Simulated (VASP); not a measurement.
A convergence study with VASP on GaSb (zinc blende): one setting is varied, all else stays as given below, so the limit is that of these other settings. The cell's lengths are 1 % over those of the tabulated start and one atom is moved, so it is off equilibrium.

```xyz
2
Lattice="0.0000 3.0805 3.0805 3.0805 0.0000 3.0805 3.0805 3.0805 0.0000" Properties=species:S:1:pos:R:3 pbc="T T T"
Ga     0.0000     0.0000     0.0000
Sb     1.6008     1.5402     1.5402
```

Computed with PBE GGA, VASP's PBE PAW potentials (set 64) (plane waves; VASP). The tightest run used: 1000 eV cut-off, 8×8×8 Γ-centred mesh, Gaussian smearing of 0.050 eV, potentials Ga_d Sb.

The reference is ENCUT = 1000, which took about 4 core-minutes. Times come from single runs on busy shared machines, so they are rough: good to a factor of about 2.

**Question.** Of the settings ENCUT = 150; ENCUT = 200; ENCUT = 250; ENCUT = 300; ENCUT = 350; ENCUT = 400; ENCUT = 450; ENCUT = 500; ENCUT = 550; ENCUT = 600; ENCUT = 650; ENCUT = 700; ENCUT = 750; ENCUT = 800; ENCUT = 850; ENCUT = 1000, which is the lowest that keeps the difference from the reference in E (eV/atom) within 0.001 from there on, and what does it cost?

**Answer.** ENCUT = 300; its cost over the reference is about 1/3.
```tsv
setting	difference in E (eV/atom)	cost over the reference
ENCUT = 150	3.6257	about 1/10
ENCUT = 200	0.2209	about 1/10
ENCUT = 250	0.0099	about 1/7
ENCUT = 300	0.0004	about 1/3
ENCUT = 350	0.0002	about 1/4
ENCUT = 400	0.0005	about 1/3
ENCUT = 450	0.0002	about 1/3
ENCUT = 500	0.0000	within a factor of 2
ENCUT = 550	0.0000	about 1/2
ENCUT = 600	0.0001	within a factor of 2
ENCUT = 650	0.0001	about 1/2
ENCUT = 700	0.0000	within a factor of 2
ENCUT = 750	0.0000	within a factor of 2
ENCUT = 800	0.0000	within a factor of 2
ENCUT = 850	0.0000	within a factor of 2
ENCUT = 1000	0.0000	reference
```

Left out are rungs that failed or repeat a setting and relaxations that didn't move; long series are thinned to 24 rows.

The compound is GaSb in the zinc blende structure. The cell was not relaxed at this level, it is distorted from the ideal structure.
